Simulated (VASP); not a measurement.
# Li16H3C in VASP: a series of runs

The runs below take Li16H3C through single point, with PBE+D3(BJ).

Everything below comes from runs of VASP 6.6.1. Logs are shortened: lines on timing, memory, paths and dates and some standing lists are left out, and cuts for length are marked.

## (1) The cell of the first run

The cell holds a slab with vacuum, 20 atoms: a = 6.980 Å, b = 6.045 Å, c = 18.403 Å, α = 90.00°, β = 90.00°, γ = 54.74°.

## (2) Single point, PBE+D3(BJ)

Contents of INCAR:

```
SYSTEM = Li16H3C
ALGO = Normal ; EDIFF = 1E-7
ENCUT = 520 ; GGA = PE
ISIF = 2 ; ISMEAR = 0
IVDW = 12 ; LASPH = .TRUE.
LCHARG = .TRUE. ; LELF = .TRUE.
LREAL = Auto ; LVHAR = .TRUE.
LWAVE = .FALSE. ; NBANDS = 44
NELM = 80 ; PREC = Accurate
SIGMA = 0.05
```

Contents of KPOINTS:

```
k-points
0
G
  3 3 1
  0 0 0
```

Contents of POSCAR:

```
Li16H3C
1.0
    6.9800000000      0.0000000000      0.0000000000
    3.4900000000      4.9356050000      0.0000000000
    0.0000000000      0.0000000000     18.4034080000
Li C H
16 1 3
Direct
   -0.2500000507      0.5000001013      0.0543377618
    0.2499999493      0.5000001013      0.0543377618
   -0.2500000000      1.0000000000      0.0543377618
    0.2500000000      1.0000000000      0.0543377618
    0.0167889304     -0.0290489211      0.1803210579
    0.5490381903     -0.0992763805      0.1712820799
    0.0542789640      0.4467016708      0.1815379521
    0.5022835904      0.4360537361      0.1786338161
   -0.2571559759      0.4999133845      0.2901125161
    0.2263548027      0.5741786468      0.3231567762
   -0.2855696254      1.0249051535      0.2980046957
    0.2681424581      1.0258703847      0.2996261888
    0.0374912863      0.0126529574      0.4281598278
    0.3907649248      0.1627022422      0.4283716364
   -0.0620748225      0.5593676966      0.4140987908
    0.5034562413      0.5668620159      0.4195934253
    0.2118444919      0.5970078643      0.4395267442
    0.1179148623      0.2308685561      0.4450561548
    0.3480026494      0.4774053029      0.4831739860
    0.0528509440      0.7003210346      0.4757690532
```

Potentials or basis: VASP PAW PBE potentials, release 64 (Li_sv, C, H).

Started as:

```sh
$ cat potpaw_PBE.64/Li_sv/POTCAR potpaw_PBE.64/C/POTCAR potpaw_PBE.64/H/POTCAR > POTCAR
$ mpirun -np 1 vasp_std > vasp.out
```

OUTCAR:

```text
SYSTEM = Li16H3C
   EDIFF = 1E-7
   ENCUT = 520
   GGA = PE
   ISIF = 2
   ISMEAR = 0
   IVDW = 12
   LASPH = .TRUE.
   LREAL = Auto
   NELM = 80
   PREC = Accurate
 IVDW          = 12

 ion  position               nearest neighbor table
   1  0.750  0.500  0.054-
   2  0.250  0.500  0.054-
   3  0.750  0.000  0.054-
   4  0.250  0.000  0.054-
   5  0.017  0.971  0.180-
   6  0.549  0.901  0.171-
   7  0.054  0.447  0.182-
   8  0.502  0.436  0.179-
   9  0.743  0.500  0.290-
  10  0.226  0.574  0.323-  17 2.14
  11  0.714  0.025  0.298-
  12  0.268  0.026  0.300-
  13  0.037  0.013  0.428-  18 1.73  17 2.08
  14  0.391  0.163  0.428-  18 1.73  17 2.17
  15  0.938  0.559  0.414-  18 1.72  17 2.10
  16  0.503  0.567  0.420-  17 1.97
  17  0.212  0.597  0.440-  20 1.13  19 1.13  16 1.97  13 2.08  15 2.10  10 2.14  14 2.17
  18  0.118  0.231  0.445-  15 1.72  14 1.73  13 1.73
  19  0.348  0.477  0.483-  17 1.13
  20  0.053  0.700  0.476-  17 1.13

  LATTYP: Found a base centered orthorhombic cell.
 ALAT       =     6.9800000000
 B/A-ratio  =     1.4142134670
 C/A-ratio  =     2.6365914040

  Lattice vectors:

 A1 = (   3.4900000000,  -4.9356050000,   0.0000000000)
 A2 = (   3.4900000000,   4.9356050000,   0.0000000000)
 A3 = (   0.0000000000,   0.0000000000,  18.4034080000)

Analysis of symmetry for initial positions (statically):
=====================================================================
 Subroutine PRICEL returns:
 Original cell was already a primitive cell.

 Routine SETGRP: Setting up the symmetry group for a
 base centered orthorhombic supercell.

 Subroutine GETGRP returns: Found  1 space group operations
 (whereof  1 operations were pure point group operations)
 out of a pool of  8 trial point group operations.

The static configuration has the point symmetry C_1 .

Analysis of symmetry for dynamics (positions and initial velocities):
=====================================================================
 Subroutine PRICEL returns:
 Original cell was already a primitive cell.

 Routine SETGRP: Setting up the symmetry group for a
 base centered orthorhombic supercell.

 Subroutine GETGRP returns: Found  1 space group operations
 (whereof  1 operations were pure point group operations)
 out of a pool of  8 trial point group operations.

The dynamic configuration has the point symmetry C_1 .

 Subroutine INISYM returns: Found  1 space group operations
 (whereof  1 operations are pure point group operations),
 and found     1 'primitive' translations

----------------------------------------------------------------------------------------

                                     Primitive cell

  volume of cell :     634.0070

  direct lattice vectors                    reciprocal lattice vectors
     6.980000000  0.000000000  0.000000000     0.143266476 -0.101304703  0.000000000
     3.490000000  4.935605000  0.000000000     0.000000000  0.202609407  0.000000000
     0.000000000  0.000000000 18.403408000     0.000000000  0.000000000  0.054337762

  length of vectors
     6.980000000  6.044857047 18.403408000     0.175464885  0.202609407  0.054337762

  position of ions in fractional coordinates (direct lattice)
     0.749999949  0.500000101  0.054337762
     0.249999949  0.500000101  0.054337762
     0.750000000  0.000000000  0.054337762
     0.250000000  0.000000000  0.054337762
     0.016788930  0.970951079  0.180321058
     0.549038190  0.900723619  0.171282080
[... 12 lines left out ...]
     0.348002649  0.477405303  0.483173986
     0.052850944  0.700321035  0.475769053

  ion indices of the primitive-cell ions
   primitive index   ion index
                 1           1
                 2           2
                 3           3
                 4           4
                 5           5
                 6           6
[... 12 lines left out ...]
                19          19
                20          20

----------------------------------------------------------------------------------------

 KPOINTS: k-points

Automatic generation of k-mesh.
 Grid dimensions read from file:
 generate k-points for:    3    3    1

 Generating k-lattice:

  Cartesian coordinates                     Fractional coordinates (reciprocal lattice)
     0.047755492 -0.033768234  0.000000000     0.333333333  0.000000000  0.000000000
     0.000000000  0.067536469  0.000000000     0.000000000  0.333333333  0.000000000
     0.000000000  0.000000000  0.054337762     0.000000000  0.000000000  1.000000000

  Length of vectors
     0.058488295  0.067536469  0.054337762

  Shift w.r.t. Gamma in fractional coordinates (k-lattice)
     0.000000000  0.000000000  0.000000000

 Subroutine IBZKPT returns following result:
 ===========================================

 Found      5 irreducible k-points:

 Following reciprocal coordinates:
            Coordinates               Weight
  0.000000  0.000000  0.000000      1.000000
  0.333333  0.000000  0.000000      2.000000
  0.333333  0.333333  0.000000      2.000000
  0.000000  0.333333  0.000000      2.000000
 -0.333333  0.333333  0.000000      2.000000
   k-points           NKPTS =      5   k-points in BZ     NKDIM =      5   number of bands    NBANDS=     44
   number of dos      NEDOS =    301   number of ions     NIONS =     20
   total plane-waves  NPLWV = 362880
   dimension x,y,z NGX =    54 NGY =   48 NGZ =  140
   dimension x,y,z NGXF=   108 NGYF=   96 NGZF=  280
   ions per type =              16   1   3
   NGX,Y,Z   is equivalent  to a cutoff of  12.86, 13.20, 12.65 a.u.
   NGXF,Y,Z  is equivalent  to a cutoff of  25.72, 26.40, 25.29 a.u.
 SYSTEM =  Li16H3C
   PREC   = accura    normal or accurate (medium, high low for compatibility)
   ISTART =      0    job   : 0-new  1-cont  2-samecut
   ICHARG =      2    charge: 1-file 2-atom 10-const
   ISPIN  =      1    spin polarized calculation?
   LNONCOLLINEAR =      F non collinear calculations
   LSORBIT =      F    spin-orbit coupling
   LASPH  =      T    aspherical Exc in radial PAW
   ENCUT  =  520.0 eV  38.22 Ry    6.18 a.u.  12.98 11.24 34.22*2*pi/ulx,y,z
   NELM   =     80;   NELMIN=  2; NELMDL= -5     # of ELM steps
   EDIFF  = 0.1E-06   stopping-criterion for ELM
   LREAL  =      T    real-space projection
   EDIFFG = 0.1E-05   stopping-criterion for IOM
   NSW    =      0    number of steps for IOM
   IBRION =     -1    ionic relax: 0-MD 1-quasi-New 2-CG
   NFREE  =      0    steps in history (QN), initial steepest desc. (CG)
   ISIF   =      2    stress and relaxation
   ISYM   =      2    0-nonsym 1-usesym 2-fastsym
   POTIM  = 0.5000    time-step for ionic-motion
   TEBEG  =    0.0;   TEEND  =   0.0 temperature during run
   PSTRESS=    0.0 pullay stress
   NELECT =      55.0000    total number of electrons
   NUPDOWN=      -1.0000    fix difference up-down
   EMIN   =  10.00;   EMAX   =-10.00  energy-range for DOS
   EFERMI =   0.00;   METHOD = LEGACY
   ISMEAR =     0;   SIGMA  =   0.05  broadening in eV -4-tet -1-fermi 0-gaus
   EFERMI_NEDOS =   21; number of points for ismear=-14 and -15
   IALGO  =     38    algorithm
   IMIX   =      4    mixing-type and parameters
     AMIX     =   0.40;   BMIX     =  1.00
     AMIX_MAG =   1.60;   BMIX_MAG =  1.00
  volume/ion in A,a.u.               =      31.70       213.92
  Fermi-wavevector in a.u.,A,eV,Ry     =   0.724710  1.369504  7.145846  0.525205
  Thomas-Fermi vector in A             =   1.815248
   LORBIT       =      0    0 simple, 1 ext, 2 COOP (PROOUT), +10 PAW based schemes
   GGA     = PE    functional components
   LHFCALC =     F    Hartree Fock is set to
   AEXX    =    0.0000 exact exchange contribution
   IVDW    =    12    specifies the selected vdW correction
   LEPSILON=     F    determine dielectric tensor
   LRPA    =     F    only Hartree local field effects (RPA)
 non-spin polarized calculation
 Gauss-broadening in eV      SIGMA  =   0.05
  energy-cutoff  :      520.00
  volume of cell :      634.01
 maximum number of plane-waves:     17087
 NGX is ok and might be reduce to    54
   NGX = 25   NGY = 23   NGZ = 69

 number of electron      54.9999989 magnetization

 Free energy of the ion-electron system (eV)
  ---------------------------------------------------
  ext. energy  EPLUGINS =         0.00000000
  ---------------------------------------------------
  free energy    TOTEN  =       -48.25222970 eV

  energy without entropy =      -48.23644744  energy(sigma->0) =      -48.24433857

 E-fermi :  -0.9476     XC(G=0):  -4.5005

 val. band max:       -1.0660543616   @ k =  -0.3333   0.3333   0.0000
 cond. band min:      -0.9291183502   @ k =   0.3333   0.3333   0.0000
 fundamental gap:      0.1369360114
 Fermi energy:        -0.9476033955

 k-point     1 :       0.0000    0.0000    0.0000
  band No.  band energies     occupation
      1     -48.0329      2.00000
      2     -48.0259      2.00000
      3     -47.9377      2.00000
      4     -47.9123      2.00000
      5     -47.8594      2.00000
      6     -47.4767      2.00000
[... 31 lines left out ...]
     38       1.9507      0.00000
     39       2.1625      0.00000

 k-point     2 :       0.3333    0.0000    0.0000
  band No.  band energies     occupation
      1     -48.0327      2.00000
      2     -48.0258      2.00000
      3     -47.9378      2.00000
      4     -47.9123      2.00000
      5     -47.8593      2.00000
      6     -47.4764      2.00000
[... 31 lines left out ...]
     38       2.1964      0.00000
     39       2.2881      0.00000

 k-point     3 :       0.3333    0.3333    0.0000
  band No.  band energies     occupation
      1     -48.0312      2.00000
      2     -48.0275      2.00000
      3     -47.9373      2.00000
      4     -47.9126      2.00000
      5     -47.8594      2.00000
      6     -47.4762      2.00000
[... 31 lines left out ...]
     38       1.9434      0.00000
     39       2.3634      0.00000

 k-point     4 :       0.0000    0.3333    0.0000
  band No.  band energies     occupation
      1     -48.0311      2.00000
      2     -48.0275      2.00000
      3     -47.9374      2.00000
      4     -47.9127      2.00000
      5     -47.8593      2.00000
      6     -47.4760      2.00000
[... 31 lines left out ...]
     38       2.1883      0.00000
     39       2.3878      0.00000

 k-point     5 :      -0.3333    0.3333    0.0000
  band No.  band energies     occupation
      1     -48.0311      2.00000
      2     -48.0275      2.00000
      3     -47.9374      2.00000
      4     -47.9127      2.00000
      5     -47.8593      2.00000
      6     -47.4760      2.00000
[... 31 lines left out ...]
     38       1.7722      0.00000
     39       1.9332      0.00000
 [bands above 39 left out]

------------------------ aborting loop because EDIFF is reached ----------------------------------------

 Edisp (eV)   -2.41610

 E8    (eV) :    -1.0085

  FORCE on cell =-STRESS in cart. coord.  units (eV):
  Direction    XX          YY          ZZ          XY          YZ          ZX
  --------------------------------------------------------------------------------------
  -------------------------------------------------------------------------------------
  Total      -0.50956    -1.82564    -0.86844     1.12587    -0.14392    -0.11407
  in kB      -1.28769    -4.61352    -2.19461     2.84514    -0.36369    -0.28826
  external pressure =       -2.70 kB  Pullay stress =        0.00 kB

 VOLUME and BASIS-vectors are now :
 -----------------------------------------------------------------------------
  energy-cutoff  :      520.00
  volume of cell :      634.01
      direct lattice vectors                 reciprocal lattice vectors
     6.980000000  0.000000000  0.000000000     0.143266476 -0.101304703  0.000000000
     3.490000000  4.935605000  0.000000000     0.000000000  0.202609407  0.000000000
     0.000000000  0.000000000 18.403408000     0.000000000  0.000000000  0.054337762

 POSITION                                       TOTAL-FORCE (eV/Angst)
 -----------------------------------------------------------------------------------
      6.98000      2.46780      1.00000        -0.002314     -0.022321      0.101571
      3.49000      2.46780      1.00000        -0.003851      0.015710     -0.094055
      5.23500      0.00000      1.00000         0.008128      0.016743      0.039333
      1.74500      0.00000      1.00000         0.003811      0.006111     -0.012493
      3.50581      4.79223      3.31852        -0.003731     -0.010226      0.014484
      6.97581      4.44562      3.15217        -0.001521      0.003348      0.001087
[... 12 lines left out ...]
      4.09520      2.35628      8.89205         0.097321      0.046223     -0.064904
      2.81302      3.45651      8.75577         0.027788      0.013920     -0.050130
 -----------------------------------------------------------------------------------
    total drift:                               -0.006966      0.011584      0.002540

  FREE ENERGIE OF THE ION-ELECTRON SYSTEM (eV)
  ---------------------------------------------------
  free  energy   TOTEN  =       -50.6683309967 eV

  energy  without entropy=      -50.6525487360  energy(sigma->0) =      -50.66043987
```

Wall time 4.5 min (1 thread of Intel Xeon 6975P-C (Granite Rapids), shared host); peak memory 0.72 GiB.

Results:

```yaml
Free_energy: -50.6683 eV
Largest_force: 0.574 eV/Å
Band_gap_on_the_k_mesh: zero (an odd number of electrons rules out a gap without spin polarisation)
Dispersion_energy_per_atom: -0.121 eV
```

Forces on the atoms (eV/Å):
```
Li  -0.002 -0.022  0.102
Li  -0.004  0.016 -0.094
Li   0.008  0.017  0.039
Li   0.004  0.006 -0.012
Li  -0.004 -0.010  0.014
Li  -0.002  0.003  0.001
Li   0.006 -0.011 -0.019
Li   0.016 -0.012 -0.011
Li   0.018  0.026 -0.035
Li   0.016  0.023  0.007
Li  -0.027 -0.007  0.034
Li   0.004  0.013  0.058
Li   0.013  0.002  0.046
Li  -0.075  0.148  0.108
Li   0.089 -0.109  0.087
Li   0.067  0.084 -0.004
C    0.158  0.159 -0.092
H   -0.410 -0.386 -0.113
H    0.097  0.046 -0.065
H    0.028  0.014 -0.050
```

Caveat: the k points lie up to 0.37 Å⁻¹ apart, too coarse for converged energies and pressures of a metal; the cutoff is under 1.25 times the usual one of these potentials, so pressure, stress and relaxed cells hold a basis-set (Pulay) error; there is no dipole correction, which matters where the two faces differ.

## (3) Single point, PBE+D3(BJ)

Contents of INCAR:

```
SYSTEM = Li16H3C
ALGO = Normal
EDIFF = 1E-6
ENCUT = 520
GGA = PE
ISIF = 2
ISMEAR = 0
IVDW = 12
LASPH = .TRUE.
LCHARG = .TRUE.
LELF = .TRUE.
LREAL = Auto
LVHAR = .TRUE.
LWAVE = .FALSE.
NBANDS = 44
NELM = 60
PREC = Accurate
SIGMA = 0.05
```

KPOINTS is that of step 2.

Contents of POSCAR:

```
Li16H3C
1.0
    6.9800000000      0.0000000000      0.0000000000
    3.4900000000      4.9356050000      0.0000000000
    0.0000000000      0.0000000000     18.4034080000
Li C H
16 1 3
Direct
   -0.2500000507      0.5000001013      0.0543377618
    0.2499999493      0.5000001013      0.0543377618
   -0.2500000000      1.0000000000      0.0543377618
    0.2500000000      1.0000000000      0.0543377618
    0.0193690123     -0.0317792854      0.1824552279
    0.5422074755     -0.0969246931      0.1743353731
    0.0545924016      0.4443412712      0.1820383485
    0.5064189890      0.4306090135      0.1789617445
   -0.2611864086      0.5019295507      0.2910363667
    0.2311339513      0.5742197765      0.3234129244
   -0.2881099285      1.0214046708      0.2992941307
    0.2497245756      1.0474095881      0.3111105291
    0.0142966289      0.0132861118      0.4256500209
    0.3982236235      0.1700685124      0.4314549783
   -0.0446592232      0.5379834894      0.4139250730
    0.4886973019      0.6042744506      0.4203019354
    0.2121049843      0.5977765644      0.4408904590
    0.1500276856      0.1712558035      0.4106648073
    0.3525564474      0.4972644691      0.4838560336
    0.0538841153      0.6964655802      0.4773040406
```

Potentials or basis: VASP PAW PBE potentials, release 64 (Li_sv, C, H).

Started as:

```sh
$ cat potpaw_PBE.64/Li_sv/POTCAR potpaw_PBE.64/C/POTCAR potpaw_PBE.64/H/POTCAR > POTCAR
$ mpirun -np 1 vasp_std > vasp.out
```

Run time: 4 min. Hardware: 1 thread of Intel Xeon 6975P-C (Granite Rapids), shared host; peak memory 0.71 GiB.

The run converged. Its results:

* Free energy: -51.0384 eV
* Largest force: 0.329 eV/Å
* Band gap on the k mesh: zero (an odd number of electrons rules out a gap without spin polarisation)
* Dispersion energy per atom: -0.121 eV

Forces on the atoms (eV/Å):
```
Li   0.004 -0.015  0.112
Li   0.004  0.021 -0.096
Li   0.000  0.007  0.071
Li  -0.007  0.005 -0.029
Li   0.003 -0.010  0.025
Li  -0.021  0.004  0.026
Li   0.001 -0.009  0.000
Li   0.008 -0.009  0.001
Li  -0.012  0.007  0.013
Li  -0.012 -0.028 -0.011
Li  -0.012 -0.006  0.018
Li  -0.004  0.075  0.095
Li  -0.113 -0.015 -0.005
Li   0.043  0.012  0.020
Li   0.015 -0.051 -0.003
Li   0.035  0.085  0.012
C    0.003  0.020 -0.010
H    0.018 -0.133 -0.301
H    0.066  0.030  0.030
H   -0.019  0.012  0.031
```

Levels at points of the mesh, in eV from the Fermi level:
```
           k point  band 25  band 26  band 27  band 28  band 29  band 30
(0.00, 0.00, 0.00)    -0.25    -0.18    -0.03     0.14     0.19     0.22
```

Caveat: the k points lie up to 0.37 Å⁻¹ apart, too coarse for converged energies and pressures of a metal; the cutoff is under 1.25 times the usual one of these potentials, so pressure, stress and relaxed cells hold a basis-set (Pulay) error; there is no dipole correction, which matters where the two faces differ.

The gap in the log of VASP goes by the Fermi energy; the results here count the filled bands.